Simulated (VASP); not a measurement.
Input of a VASP 6.6.1 run:

INCAR

```
SYSTEM = Si3As
PREC = Accurate ; ENCUT = 520
EDIFF = 1E-6 ; ISMEAR = 0
SIGMA = 0.1 ; LREAL = .False.
LASPH = .True. ; NELM = 80
ALGO = Fast ; ISIF = 2
LWAVE = .False. ; LCHARG = .False.
GGA = PE ; NBANDS = 16
```

The input KPOINTS:

```
regular mesh
0
Gamma
  6 6 4
  0 0 0
```

File POSCAR:

```
Si3As
1.0
    4.2022501400      0.0000000000      0.0000000000
   -2.1011250700      3.6392553700      0.0000000000
    0.0000000000      0.0000000000      4.4873625800
Si As
3 1
Direct
    0.0000000000      0.0000000000      0.5000000000
    0.3333333300      0.6666666700      0.0000000000
    0.6666666700      0.3333333300      0.0000000000
    0.0000000000      0.0000000000      0.0000000000
```

Potentials or basis: VASP PAW PBE potentials, release 64 (Si, As).

Run with:

```bash
$ cat potpaw_PBE.64/Si/POTCAR potpaw_PBE.64/As/POTCAR > POTCAR
$ mpirun -np 1 vasp_std > vasp.out
```

(1) Predict the band gap on the k mesh.

(2) Estimate the pressure.

Answers

(1) none (metal or under the smearing width).

(2) 25.3 GPa.

Caveat: so large a pressure means that the cell lies far from this level's equilibrium, or that cutoff or potentials fall short.

The PBE single point behind this (4 atoms in its input) took 22 s of wall time on one MPI rank of Intel Xeon Platinum 8488C (Sapphire Rapids). The host was shared with other jobs.
